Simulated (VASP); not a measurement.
TaF3:

```
Ta F
1.0
     3.87153   -0.03255    0.00635
    -0.03255    3.85069    0.00110
     0.00635    0.00110    3.96762
Ta F
1 3
Direct
  0.98899 0.01029 0.00029
  0.50012 0.00502 0.01124
  0.99801 0.50970 0.95793
  0.01718 0.00815 0.50155
```

The cell was built by a generator and needn't be a form met in nature.

```yaml
Program: VASP 6.6.1
Task: relaxation of cell and atoms
Functional: PBE
Potentials_or_basis: VASP PAW PBE potentials, release 64 (Ta_pv, F)
Cutoff: 600 eV
k_mesh: 5 × 5 × 5, shifted
Occupations: fermi-dirac, width 0.0857 eV
Spin: no spin polarisation
```

At the start: pressure 27.1 GPa; volume 14.79 Å³/atom.

Question: Where does the relaxation end?

Answer: Over 18 steps the energy falls by 237.0 meV/atom and the volume is 17.60 Å³/atom (+19.1 %); space group Cmmm (No. 65, to 0.05 Å).

The path:
```
step  energy change (eV)  largest force (eV/Å)  pressure (GPa)  volume (Å³)
   1              0.0000                2.0043           27.07        59.14
   2             -0.2634                0.9126          -11.31        83.14
   3             -0.8625                1.0563            0.45        70.24
   4             -0.8629                1.0437            0.80        70.00
   5             -0.8928                0.5856           -1.55        71.47
   6             -0.8978                0.4311           -1.02        71.05
   7             -0.9149                0.3471            0.07        70.34
   8             -0.9219                0.4021            1.49        69.48
   9             -0.9325                0.2085            1.13        69.69
  10             -0.9397                0.1996            0.57        70.05
  11             -0.9424                0.1304            0.04        70.41
  12             -0.9429                0.1470           -0.35        70.66
  13             -0.9443                0.1266           -0.22        70.58
  14             -0.9464                0.0696            0.11        70.35
  15             -0.9465                0.0770            0.20        70.29
  16             -0.9474                0.0534           -0.01        70.40
  17             -0.9474                0.0618           -0.02        70.41
  18             -0.9478                0.0205           -0.06        70.42
```

Final structure:
```
Ta F
1.0
     4.12793   -0.09074    0.00068
    -0.09043    4.13194    0.00219
     0.00079    0.00211    4.13049
Ta F
1 3
Direct
  0.00062 0.00845 0.99297
  0.50046 0.00801 0.99218
  0.00180 0.50850 0.99278
  0.00141 0.00820 0.49308
```

Caveat: the volume moved by over 15 % at a fixed basis, so the end points are rough.

The PBE cell relaxation behind this (4 atoms in its input) took 12 min on one MPI rank of Intel Xeon Platinum 8488C (Sapphire Rapids). The command was `mpirun -np 1 vasp_std > vasp.out`. The host was shared with other jobs, which can slow a run.
